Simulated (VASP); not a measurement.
Computed with revPBE GGA, VASP's PBE PAW potentials (set 64) (plane waves; VASP).

A VASP calculation is set up with these files.

INCAR:
```
SYSTEM = Na2S
PREC = Accurate
ENCUT = 520
EDIFF = 1E-7
NELM = 100
ALGO = Normal
LREAL = .FALSE.
LASPH = .TRUE.
ISMEAR = 0
SIGMA = 0.05
GGA = RE
LWAVE = .FALSE.
LCHARG = .FALSE.
ISIF = 2
```

KPOINTS:
```
Automatic
0
G
6 6 6
```

POSCAR:
```
Na2S
1
    0.0000000000     3.2654788554     3.2654788554
    3.2654788554     0.0000000000     3.2654788554
    3.2654788554     3.2654788554     0.0000000000
Na S
2 1
Direct
  0.2500000000   0.2500000000   0.2500000000
  0.7500000000   0.7500000000   0.7500000000
  0.0000000000   0.0000000000   0.0000000000
```

POTCAR, in this order: Na_pv S (PBE.64 set). Program: vasp_std.

The resulting files:

File OUTCAR:
```
 ion  position               nearest neighbor table
   1  0.250  0.250  0.250-
   2  0.750  0.750  0.750-
   3  0.000  0.000  0.000-
  LATTYP: Found a face centered cubic cell.
 ALAT       =     6.5309577108
 Subroutine PRICEL returns:
 Original cell was already a primitive cell.
 Subroutine GETGRP returns: Found 48 space group operations
The static configuration has the point symmetry O_h .
The dynamic configuration has the point symmetry O_h .
 Subroutine INISYM returns: Found 48 space group operations
 Subroutine IBZKPT returns following result:
 Found     16 irreducible k-points:

 Following reciprocal coordinates:
            Coordinates               Weight
  0.000000  0.000000  0.000000      1.000000
  0.166667  0.000000  0.000000      8.000000
  0.333333  0.000000  0.000000      8.000000
  0.500000  0.000000  0.000000      4.000000
  0.166667  0.166667  0.000000      6.000000
  0.333333  0.166667  0.000000     24.000000
  0.500000  0.166667  0.000000     24.000000
 -0.333333  0.166667  0.000000     24.000000
 -0.166667  0.166667  0.000000     12.000000
  0.333333  0.333333  0.000000      6.000000
  0.500000  0.333333  0.000000     24.000000
 -0.333333  0.333333  0.000000     12.000000
  0.500000  0.500000  0.000000      3.000000
  0.500000  0.333333  0.166667     24.000000
 -0.333333  0.333333  0.166667     24.000000
 -0.333333  0.500000  0.166667     12.000000
   k-points           NKPTS =     16   k-points in BZ     NKDIM =     16   number of bands    NBANDS=     14
   number of dos      NEDOS =    301   number of ions     NIONS =      3
   total plane-waves  NPLWV =  46656
   dimension x,y,z NGX =    36 NGY =   36 NGZ =   36
   dimension x,y,z NGXF=    72 NGYF=   72 NGZF=   72
   ions per type =               2   1
   PREC   = accura    normal or accurate (medium, high low for compatibility)
   ISTART =      0    job   : 0-new  1-cont  2-samecut
   ICHARG =      2    charge: 1-file 2-atom 10-const
   ISPIN  =      1    spin polarized calculation?
   LNONCOLLINEAR =      F non collinear calculations
   LSORBIT =      F    spin-orbit coupling
   INIWAV =      1    electr: 0-lowe 1-rand  2-diag
   ENCUT  =  520.0 eV  38.22 Ry    6.18 a.u.   8.59  8.59  8.59*2*pi/ulx,y,z
   NELM   =    100;   NELMIN=  2; NELMDL= -5     # of ELM steps
   EDIFF  = 0.1E-06   stopping-criterion for ELM
   LREAL  =      F    real-space projection
   NLSPLINE    = F    spline interpolate recip. space projectors
   LMAXMIX     =    2 max onsite mixed and CHGCAR
   VOSKOWN=      0    Vosko Wilk Nusair interpolation
   EDIFFG = 0.1E-05   stopping-criterion for IOM
   NSW    =      0    number of steps for IOM
   NBLOCK =      1;   KBLOCK =      1    inner block; outer block
   IBRION =     -1    ionic relax: 0-MD 1-quasi-New 2-CG
   NFREE  =      0    steps in history (QN), initial steepest desc. (CG)
   ISIF   =      2    stress and relaxation
   ISYM   =      2    0-nonsym 1-usesym 2-fastsym
   TEIN   =    0.0    initial temperature
   TEBEG  =    0.0;   TEEND  =   0.0 temperature during run
   SMASS  =  -3.00    Nose mass-parameter (am)
   PSTRESS=    0.0 pullay stress
   NELECT =      20.0000    total number of electrons
   EFERMI =   0.00;   METHOD = LEGACY
   ISMEAR =     0;   SIGMA  =   0.05  broadening in eV -4-tet -1-fermi 0-gaus
   IALGO  =     38    algorithm
   LDIAG  =      T    sub-space diagonalisation (order eigenvalues)
   IMIX   =      4    mixing-type and parameters
     AMIX     =   0.40;   BMIX     =  1.00
     AMIX_MAG =   1.60;   BMIX_MAG =  1.00
     AMIN     =   0.10
   GGA     = RE    functional components
   VOSKOWN =     0    Vosko Wilk Nusair interpolation
...
```

File OSZICAR:
```
       N       E                     dE             d eps       ncg     rms          rms(c)
DAV:   1     0.145915973105E+03    0.14592E+03   -0.10410E+04   448   0.145E+03
DAV:   2     0.318675669745E+00   -0.14560E+03   -0.14252E+03   496   0.373E+02
DAV:   3    -0.101186774597E+02   -0.10437E+02   -0.10398E+02   568   0.991E+01
DAV:   4    -0.102859036021E+02   -0.16723E+00   -0.16712E+00   532   0.140E+01
DAV:   5    -0.102900358766E+02   -0.41323E-02   -0.41322E-02   600   0.209E+00    0.409E+00
DAV:   6    -0.946851372474E+01    0.82152E+00   -0.17682E+00   518   0.631E+00    0.352E+00
DAV:   7    -0.941924679381E+01    0.49267E-01   -0.27788E-01   496   0.274E+00    0.225E+00
DAV:   8    -0.943901719845E+01   -0.19770E-01   -0.24465E-02   478   0.145E+00    0.551E-01
DAV:   9    -0.943987276405E+01   -0.85557E-03   -0.18086E-03   574   0.336E-01    0.284E-01
DAV:  10    -0.944290337119E+01   -0.30306E-02   -0.43086E-03   448   0.371E-01    0.672E-02
DAV:  11    -0.944311751985E+01   -0.21415E-03   -0.43136E-04   478   0.143E-01    0.503E-02
DAV:  12    -0.944314042134E+01   -0.22901E-04   -0.79437E-05   460   0.498E-02    0.241E-02
DAV:  13    -0.944313875199E+01    0.16694E-05   -0.19474E-05   472   0.231E-02    0.164E-02
DAV:  14    -0.944313995289E+01   -0.12009E-05   -0.45067E-06   454   0.105E-02    0.463E-03
DAV:  15    -0.944314012458E+01   -0.17169E-06   -0.42646E-07   550   0.304E-03    0.968E-04
DAV:  16    -0.944314012119E+01    0.33936E-08   -0.16526E-08   368   0.880E-04
   1 F= -.94431401E+01 E0= -.94431401E+01  d E =-.582446E-14
```

**OUTCAR**
```
------------------------ aborting loop because EDIFF is reached ----------------------------------------
  FORCE on cell =-STRESS in cart. coord.  units (eV):
  Direction    XX          YY          ZZ          XY          YZ          ZX
  --------------------------------------------------------------------------------------
  Total        0.7682513      0.7682513      0.7682513      0.0000000      0.0000000     -0.0000000
  in kB       17.6743420     17.6743420     17.6743420      0.0000000      0.0000000     -0.0000000
  external PRESSURE =      17.6743420 kB  Pullay stress =       0.0000000 kB
  volume of cell :       69.64
      direct lattice vectors                 reciprocal lattice vectors
     0.000000000  3.265478855  3.265478855    -0.153116900  0.153116900  0.153116900
     3.265478855  0.000000000  3.265478855     0.153116900 -0.153116900  0.153116900
     3.265478855  3.265478855  0.000000000     0.153116900  0.153116900 -0.153116900
 POSITION                                       TOTAL-FORCE (eV/Angst)
 -----------------------------------------------------------------------------------
      1.63274      1.63274      1.63274         0.000000     -0.000000      0.000000
      4.89822      4.89822      4.89822        -0.000000      0.000000      0.000000
      0.00000      0.00000      0.00000        -0.000000      0.000000     -0.000000
 -----------------------------------------------------------------------------------
    total drift:                                0.000000      0.000000      0.000000
  FREE ENERGIE OF THE ION-ELECTRON SYSTEM (eV)
  ---------------------------------------------------
  free  energy   TOTEN  =        -9.4431401212 eV

  energy  without entropy=       -9.4431401212  energy(sigma->0) =       -9.44314012
```
(Selected blocks of OUTCAR.)

The compound is Na2S in the antifluorite structure. This cell is one point of a volume scan, at 0.94 of the reference volume.
